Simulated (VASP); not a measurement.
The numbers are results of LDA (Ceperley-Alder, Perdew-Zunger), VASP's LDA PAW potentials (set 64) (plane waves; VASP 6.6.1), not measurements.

Input for VASP

KPOINTS:
```
Automatic mesh
0
Gamma
11 11 11
0 0 0
```

File KPOINTS_OPT:
```
k-points along high-symmetry lines
16
Line-mode
Reciprocal
  0.000000   0.000000   0.000000 ! GAMMA
 -0.500000  -0.500000   0.000000 ! X

 -0.500000  -0.500000   0.000000 ! X
 -0.375000  -0.375000   0.250000 ! U

 -0.375000   0.000000   0.375000 ! K
  0.000000   0.000000   0.000000 ! GAMMA

  0.000000   0.000000   0.000000 ! GAMMA
  0.000000   0.000000   0.500000 ! L

  0.000000   0.000000   0.500000 ! L
 -0.500000  -0.250000   0.250000 ! W

 -0.500000  -0.250000   0.250000 ! W
 -0.500000  -0.500000   0.000000 ! X
```

**POSCAR**
```
InSb
1
    0.0000000000     3.1599576216     3.1599576216
    3.1599576216     0.0000000000     3.1599576216
    3.1599576216     3.1599576216     0.0000000000
In Sb
1 1
Direct
  1.0000000000   1.0000000000   1.0000000000
  0.2500000000   0.2500000000   0.2500000000
```

**INCAR**
```
ALGO = Normal
EDIFF = 1E-7
ENCUT = 400
ISIF = 2
ISMEAR = 0
LASPH = .True.
LCHARG = .False.
LMAXMIX = 4
LORBIT = 11
LREAL = .False.
LWAVE = .True.
NELM = 100
PREC = Accurate
SIGMA = 0.05
SYSTEM = InSb
```

POTCAR, in this order: In_d Sb (LDA.64 set). Program: vasp_std.

What VASP printed:

**OSZICAR**
```
       N       E                     dE             d eps       ncg     rms          rms(c)
DAV:   1     0.105297213290E+03    0.10530E+03   -0.71024E+03  1466   0.118E+03
DAV:   2    -0.117856474519E+01   -0.10648E+03   -0.10426E+03  1561   0.288E+02
DAV:   3    -0.816127175098E+01   -0.69827E+01   -0.69497E+01  1906   0.848E+01
DAV:   4    -0.834417777778E+01   -0.18291E+00   -0.18286E+00  1736   0.161E+01
DAV:   5    -0.835341014975E+01   -0.92324E-02   -0.92322E-02  2142   0.297E+00    0.490E+00
DAV:   6    -0.821261399358E+01    0.14080E+00   -0.18975E-01  1919   0.811E+00    0.277E+00
DAV:   7    -0.817595157691E+01    0.36662E-01   -0.93041E-02  1885   0.334E+00    0.605E-01
DAV:   8    -0.817423984047E+01    0.17117E-02   -0.83810E-03  2071   0.133E+00    0.400E-01
DAV:   9    -0.817428570695E+01   -0.45866E-04   -0.59676E-04  1644   0.258E-01    0.607E-02
DAV:  10    -0.817428843455E+01   -0.27276E-05   -0.24838E-05  1847   0.547E-02    0.383E-02
DAV:  11    -0.817429233432E+01   -0.38998E-05   -0.93292E-06  1651   0.395E-02    0.135E-02
DAV:  12    -0.817429224529E+01    0.89024E-07   -0.52359E-07  1870   0.977E-03
   1 F= -.81742922E+01 E0= -.81742707E+01  d E =-.430038E-04
       N       E                     dE             ncg
       N       E                     dE             ncg
```

**OUTCAR**
```
------------------------ aborting loop because EDIFF is reached ----------------------------------------
  FORCE on cell =-STRESS in cart. coord.  units (eV):
  Direction    XX          YY          ZZ          XY          YZ          ZX
  --------------------------------------------------------------------------------------
  Total        1.3339728      1.3339728      1.3339728      0.0000000      0.0000000     -0.0000000
  in kB       33.8675504     33.8675504     33.8675504      0.0000000      0.0000000     -0.0000000
  external PRESSURE =      33.8675504 kB  Pullay stress =       0.0000000 kB
  volume of cell :       63.11
      direct lattice vectors                 reciprocal lattice vectors
     0.000000000  3.159957622  3.159957622    -0.158229970  0.158229970  0.158229970
     3.159957622  0.000000000  3.159957622     0.158229970 -0.158229970  0.158229970
     3.159957622  3.159957622  0.000000000     0.158229970  0.158229970 -0.158229970
  FREE ENERGIE OF THE ION-ELECTRON SYSTEM (eV)
  ---------------------------------------------------
  free  energy   TOTEN  =        -8.1742922453 eV

  energy  without entropy=       -8.1742492415  energy(sigma->0) =       -8.17427074

 total charge

# of ion       s       p       d       tot
------------------------------------------
    1        0.886   0.798   9.869  11.553
    2        1.139   1.386   0.026   2.551
--------------------------------------------------
tot          2.025   2.185   9.894  14.104
```
(Selected blocks of OUTCAR.)

### OUTCAR
```
 val. band max:        5.7232664071   @ k =   0.0000   0.0000   0.0000

 cond. band min:       5.7931025811   @ k =   0.0000   0.0000   0.0000


 Fermi energy:         5.7709797245

 k-point     1 :       0.0000    0.0000    0.0000
  band No.  band energies     occupation
      1      -9.0222      2.00000
      2      -9.0222      2.00000
      3      -9.0222      2.00000
      4      -8.9116      2.00000
      5      -8.9116      2.00000
      6      -5.5519      2.00000
      7       5.7233      1.82284
      8       5.7233      1.82284
      9       5.7233      1.82284
     10       5.7931      0.53149
     11       8.6158      0.00000
     12       8.6158      0.00000
     13       8.6158      0.00000

 k-point     2 :       0.0909    0.0000    0.0000
  band No.  band energies     occupation
      1      -9.0278      2.00000
      2      -9.0199      2.00000
      3      -9.0199      2.00000
      4      -8.9119      2.00000
      5      -8.9119      2.00000
      6      -5.4675      2.00000
      7       4.3874      2.00000
      8       5.5859      2.00000
      9       5.5859      2.00000
     10       6.6702      0.00000
     11       8.7989      0.00000
     12       8.7989      0.00000
     13       8.8219      0.00000

 k-point     3 :       0.1818    0.0000    0.0000
  band No.  band energies     occupation
      1      -9.0427      2.00000
      2      -9.0138      2.00000
      3      -9.0138      2.00000
      4      -8.9122      2.00000
      5      -8.9122      2.00000
      6      -5.2215      2.00000
      7       2.9401      2.00000
      8       5.2821      2.00000
      9       5.2821      2.00000
     10       6.7833      0.00000
     11       9.1798      0.00000
     12       9.1798      0.00000
     13       9.6913      0.00000

 k-point     4 :       0.2727    0.0000    0.0000
  band No.  band energies     occupation
      1      -9.0617      2.00000
      2      -9.0065      2.00000
      3      -9.0065      2.00000
...
```

Unless said otherwise, spin-orbit coupling is left out, though it shifts the bands of the heavy elements here.

The compound is InSb in the zinc blende structure. This cell is one point of a volume scan, at 0.94 of the reference volume.
